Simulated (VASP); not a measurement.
Computed with r2SCAN meta-GGA, VASP's PBE PAW potentials (set 64) (plane waves; VASP).

The input files of a VASP run:

### KPOINTS
```
Regular mesh
0
gamma
  6 6 6
```

INCAR:
```
ALGO = Normal
EDIFF = 1E-7
ENCUT = 480
ISIF = 2
ISMEAR = 0
LASPH = .TRUE.
LCHARG = .FALSE.
LMAXMIX = 4
LMIXTAU = .TRUE.
LREAL = .FALSE.
LWAVE = .FALSE.
METAGGA = R2SCAN
NELM = 100
PREC = Accurate
SIGMA = 0.05
SYSTEM = KBr
```

### POSCAR
```
KBr
4.6713080
  0.0000000000   0.7071067876   0.7071067876
  0.7071067876   0.0000000000   0.7071067876
  0.7071067876   0.7071067876   0.0000000000
K Br
1 1
Cart
  0.7071067876   0.7071067876   1.4142135752
  0.7071067876   0.7071067876   0.7071067876
```

POTCAR, in this order: K_sv Br (PBE.64 set). Program: vasp_std.

The run wrote:

**OUTCAR**
```
 ion  position               nearest neighbor table
   1  0.000  0.000  0.000-
   2  0.500  0.500  0.500-
  LATTYP: Found a face centered cubic cell.
 ALAT       =     6.6062271876
 Subroutine PRICEL returns:
 Original cell was already a primitive cell.
 Subroutine GETGRP returns: Found 48 space group operations
The static configuration has the point symmetry O_h .
The dynamic configuration has the point symmetry O_h .
 Subroutine INISYM returns: Found 48 space group operations
 Subroutine IBZKPT returns following result:
 Found     16 irreducible k-points:

 Following reciprocal coordinates:
            Coordinates               Weight
  0.000000  0.000000  0.000000      1.000000
  0.166667  0.000000  0.000000      8.000000
  0.333333  0.000000  0.000000      8.000000
  0.500000  0.000000  0.000000      4.000000
  0.166667  0.166667  0.000000      6.000000
  0.333333  0.166667  0.000000     24.000000
  0.500000  0.166667  0.000000     24.000000
 -0.333333  0.166667  0.000000     24.000000
 -0.166667  0.166667  0.000000     12.000000
  0.333333  0.333333  0.000000      6.000000
  0.500000  0.333333  0.000000     24.000000
 -0.333333  0.333333  0.000000     12.000000
  0.500000  0.500000  0.000000      3.000000
  0.500000  0.333333  0.166667     24.000000
 -0.333333  0.333333  0.166667     24.000000
 -0.333333  0.500000  0.166667     12.000000
   k-points           NKPTS =     16   k-points in BZ     NKDIM =     16   number of bands    NBANDS=     12
   number of dos      NEDOS =    301   number of ions     NIONS =      2
   total plane-waves  NPLWV =  46656
   dimension x,y,z NGX =    36 NGY =   36 NGZ =   36
   dimension x,y,z NGXF=    72 NGYF=   72 NGZF=   72
   ions per type =               1   1
   PREC   = accura    normal or accurate (medium, high low for compatibility)
   ISTART =      0    job   : 0-new  1-cont  2-samecut
   ICHARG =      2    charge: 1-file 2-atom 10-const
   ISPIN  =      1    spin polarized calculation?
   LNONCOLLINEAR =      F non collinear calculations
   LSORBIT =      F    spin-orbit coupling
   INIWAV =      1    electr: 0-lowe 1-rand  2-diag
   ENCUT  =  480.0 eV  35.28 Ry    5.94 a.u.   8.34  8.34  8.34*2*pi/ulx,y,z
   NELM   =    100;   NELMIN=  2; NELMDL= -5     # of ELM steps
   EDIFF  = 0.1E-06   stopping-criterion for ELM
   LREAL  =      F    real-space projection
   NLSPLINE    = F    spline interpolate recip. space projectors
   LMAXMIX     =    4 max onsite mixed and CHGCAR
   VOSKOWN=      0    Vosko Wilk Nusair interpolation
   EDIFFG = 0.1E-05   stopping-criterion for IOM
   NSW    =      0    number of steps for IOM
   NBLOCK =      1;   KBLOCK =      1    inner block; outer block
   IBRION =     -1    ionic relax: 0-MD 1-quasi-New 2-CG
   NFREE  =      0    steps in history (QN), initial steepest desc. (CG)
   ISIF   =      2    stress and relaxation
   ISYM   =      2    0-nonsym 1-usesym 2-fastsym
   TEIN   =    0.0    initial temperature
   TEBEG  =    0.0;   TEEND  =   0.0 temperature during run
   SMASS  =  -3.00    Nose mass-parameter (am)
   PSTRESS=    0.0 pullay stress
   NELECT =      16.0000    total number of electrons
   EFERMI =   0.00;   METHOD = LEGACY
   ISMEAR =     0;   SIGMA  =   0.05  broadening in eV -4-tet -1-fermi 0-gaus
   IALGO  =     38    algorithm
   LDIAG  =      T    sub-space diagonalisation (order eigenvalues)
   IMIX   =      4    mixing-type and parameters
     AMIX     =   0.40;   BMIX     =  1.00
     AMIX_MAG =   1.60;   BMIX_MAG =  1.00
     AMIN     =   0.10
   METAGGA = R2SCAN    functional components
   VOSKOWN =     0    Vosko Wilk Nusair interpolation
   LHFCALC =     F    Hartree Fock is set to
...
```

File OSZICAR:
```
       N       E                     dE             d eps       ncg     rms          rms(c)
DAV:   1     0.764687276451E+02    0.76469E+02   -0.68160E+03   384   0.111E+03
DAV:   2    -0.208689611983E+02   -0.97338E+02   -0.89644E+02   480   0.268E+02
DAV:   3    -0.267434091044E+02   -0.58744E+01   -0.58505E+01   500   0.599E+01
DAV:   4    -0.270150164578E+02   -0.27161E+00   -0.27095E+00   684   0.106E+01
DAV:   5    -0.270165261808E+02   -0.15097E-02   -0.15097E-02   488   0.953E-01    0.293E+00
DAV:   6    -0.236430571768E+02    0.33735E+01   -0.14155E+00   620   0.121E+01    0.198E+00
DAV:   7    -0.230432743525E+02    0.59978E+00   -0.36974E-01   716   0.630E+00    0.605E-01
DAV:   8    -0.237773144230E+02   -0.73404E+00   -0.35732E-01   428   0.545E+00    0.580E-01
DAV:   9    -0.231973754300E+02    0.57994E+00   -0.18863E-01   400   0.472E+00    0.383E-01
DAV:  10    -0.232332041153E+02   -0.35829E-01   -0.32543E-02   424   0.233E+00    0.192E-01
DAV:  11    -0.232389722853E+02   -0.57682E-02   -0.29587E-02   392   0.188E+00    0.107E-01
DAV:  12    -0.232466640192E+02   -0.76917E-02   -0.48070E-03   400   0.773E-01    0.879E-02
DAV:  13    -0.232479002186E+02   -0.12362E-02   -0.77316E-04   488   0.357E-01    0.236E-02
DAV:  14    -0.232477975057E+02    0.10271E-03   -0.55781E-05   464   0.950E-02    0.137E-02
DAV:  15    -0.232478009755E+02   -0.34699E-05   -0.22659E-06   600   0.150E-02    0.163E-02
DAV:  16    -0.232478801284E+02   -0.79153E-04   -0.14936E-05   420   0.515E-02    0.654E-03
DAV:  17    -0.232479193429E+02   -0.39214E-04   -0.19048E-05   416   0.537E-02    0.324E-03
DAV:  18    -0.232479196332E+02   -0.29035E-06   -0.12485E-06   540   0.147E-02    0.190E-03
DAV:  19    -0.232479206586E+02   -0.10254E-05   -0.11039E-06   420   0.144E-02    0.123E-03
DAV:  20    -0.232479207846E+02   -0.12603E-06   -0.10235E-07   368   0.435E-03    0.402E-04
DAV:  21    -0.232479207478E+02    0.36825E-07   -0.12198E-08   316   0.144E-03
   1 F= -.23247921E+02 E0= -.23247921E+02  d E =-.211170E-12
```

**OUTCAR**
```
------------------------ aborting loop because EDIFF is reached ----------------------------------------
  FORCE on cell =-STRESS in cart. coord.  units (eV):
  Direction    XX          YY          ZZ          XY          YZ          ZX
  --------------------------------------------------------------------------------------
  Total        0.0062236      0.0062236      0.0062236      0.0000000      0.0000000     -0.0000000
  in kB        0.1383408      0.1383408      0.1383408      0.0000000      0.0000000     -0.0000000
  external PRESSURE =       0.1383408 kB  Pullay stress =       0.0000000 kB
  volume of cell :       72.08
      direct lattice vectors                 reciprocal lattice vectors
     0.000000000  3.303113594  3.303113594    -0.151372330  0.151372330  0.151372330
     3.303113594  0.000000000  3.303113594     0.151372330 -0.151372330  0.151372330
     3.303113594  3.303113594  0.000000000     0.151372330  0.151372330 -0.151372330
  FREE ENERGIE OF THE ION-ELECTRON SYSTEM (eV)
  ---------------------------------------------------
  free  energy   TOTEN  =       -23.2479207478 eV

  energy  without entropy=      -23.2479207478  energy(sigma->0) =      -23.24792075
```
(Selected blocks of OUTCAR.)

OUTCAR:
```
 val. band max:       -2.1598200329   @ k =   0.0000   0.0000   0.0000

 cond. band min:       2.9115489704   @ k =   0.0000   0.0000   0.0000


 Fermi energy:        -1.9288369022

 k-point     1 :       0.0000    0.0000    0.0000
  band No.  band energies     occupation
      1     -31.0487      2.00000
      2     -14.8845      2.00000
      3     -13.7541      2.00000
      4     -13.7541      2.00000
      5     -13.7541      2.00000
      6      -2.1598      2.00000
      7      -2.1598      2.00000
      8      -2.1598      2.00000
      9       2.9115      0.00000
     10       6.0759      0.00000
     11       6.0759      0.00000
     12       6.0759      0.00000

 k-point     2 :       0.1667    0.0000    0.0000
  band No.  band energies     occupation
      1     -31.0473      2.00000
      2     -14.9324      2.00000
      3     -13.7552      2.00000
      4     -13.7552      2.00000
      5     -13.6870      2.00000
      6      -2.5116      2.00000
      7      -2.2460      2.00000
      8      -2.2460      2.00000
      9       3.5605      0.00000
     10       5.8938      0.00000
     11       6.4142      0.00000
     12       6.4142      0.00000

 k-point     3 :       0.3333    0.0000    0.0000
  band No.  band energies     occupation
      1     -31.0446      2.00000
      2     -15.0157      2.00000
      3     -13.7576      2.00000
      4     -13.7575      2.00000
      5     -13.5646      2.00000
      6      -3.0789      2.00000
      7      -2.4087      2.00000
      8      -2.4087      2.00000
      9       4.6291      0.00000
     10       6.1539      0.00000
     11       7.3225      0.00000
     12       7.3225      0.00000

 k-point     4 :       0.5000    0.0000    0.0000
  band No.  band energies     occupation
      1     -31.0433      2.00000
      2     -15.0527      2.00000
      3     -13.7587      2.00000
      4     -13.7587      2.00000
      5     -13.5077      2.00000
      6      -3.3203      2.00000
...
```

The compound is KBr in the rock salt structure. It was relaxed first.
